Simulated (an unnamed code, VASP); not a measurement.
# Ga2GeO3 in VASP and in the unnamed code

INCAR

```
  PREC = Accurate
  ENCUT = 520
  EDIFF = 1E-6
  ISMEAR = 0
  SIGMA = 0.1
  LREAL = F
  LASPH = T
  NELM = 80
  ALGO = Normal
  ISIF = 2
  LWAVE = F
  LCHARG = F
  GGA = PE
  NBANDS = 38
```

Contents of KPOINTS:

```
regular mesh
0
Gamma
  6 6 2
```

POSCAR

```
Ga2GeO3
1.0
    3.4908374300      0.0000000000      0.0000000000
    0.0000000000      3.4908374300      0.0000000000
    0.0000000000      0.0000000000      8.2278414500
Ga Ge O
2 1 3
Direct
    0.0000000000      0.0000000000      0.3707086000
    0.0000000000      0.0000000000      0.6292914000
    0.5000000000      0.5000000000      0.0000000000
    0.0000000000      0.0000000000      0.0000000000
    0.0000000000      0.0000000000      0.7927285000
    0.0000000000      0.0000000000      0.2072715000
```

Input for the unnamed code:

```yaml
crystal:
  lattice:
    - [3.49083743, 0.0, 0.0]
    - [0.0, 3.49083743, 0.0]
    - [0.0, 0.0, 8.22784145]
  atoms:
    - { symbol: Ga, position: [0.0, 0.0, 0.3707086] }
    - { symbol: Ga, position: [0.0, 0.0, 0.6292914] }
    - { symbol: Ge, position: [0.5, 0.5, 0.0] }
    - { symbol: O, position: [0.0, 0.0, 0.0] }
    - { symbol: O, position: [0.0, 0.0, 0.7927285] }
    - { symbol: O, position: [0.0, 0.0, 0.2072715] }
basis:
  ecutwfc: 420
kpoints:
  mp_grid: { grid: [6, 6, 2] }
hamiltonian:
  xc: pbe
scf:
  occupations: { method: gaussian, width: 0.1 }
  lower_state_search: "off"
output:
  forces: true
  stress: true
  eigenvalues: true
```

Alike in both runs: task single point; functional PBE; k mesh 6 × 6 × 2; occupations gaussian, width 0.1 eV; no spin polarisation.

|  | VASP | unnamed code |
| --- | --- | --- |
| version | VASP 6.6.1 | unnamed code |
| potentials or method | VASP PAW PBE potentials, release 64 (Ga_d, Ge_d, O) | scalar-relativistic, plane waves, PAW |
| plane-wave cutoff (eV) | 520 | 420 |
| valence electrons in the cell | 58 | 58 |

```tsv
	VASP	unnamed code	unnamed code less VASP
gap on the k mesh at the Fermi level (eV)	none	none	-
rms of the force components (eV/Å)	13.438	14.477	+1.0397
```

Atom by atom the forces differ by 1.040 eV/Å (rms over components). A gap of «none» marks a metal or a gap that the smearing closes.

Caveats: the k mesh is coarse (spacing up to 0.38 Å⁻¹), so the values aren't converged; forces of over 1 eV/Å show positions far from the minimum, so gaps and moduli don't describe the material at rest.

How long it took:

- unnamed code: 8.6 s of wall time on 1 thread of an Intel Xeon at 2.5 GHz (Skylake/Cascade Lake), started by `dft run input.yaml --threads 1 --pin off --max-ram 2560MiB --backend cpu --events-out ev --progress --plain --runs-dir out`.

Each time is that of a single run on a shared host, so it is rough. A time includes anything else that the run computed. The unnamed code was a development build. These times show the scale of the cost.
